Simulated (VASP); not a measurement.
Level of theory: PBE GGA with D3 dispersion (Becke-Johnson damping), VASP's PBE PAW potentials (set 64) (plane waves; VASP).

Gaps are without spin-orbit coupling.

Order these crystals by band gap, smallest first (KF is held at its measured cell, the others are relaxed): BeS, F-43m (216); KF, Fm-3m (225); Si, Fd-3m (227); SrTe, Fm-3m (225).

Si, Fd-3m (227) (0.56 eV), SrTe, Fm-3m (225) (1.65 eV), BeS, F-43m (216) (3.06 eV), KF, Fm-3m (225) (6.16 eV)
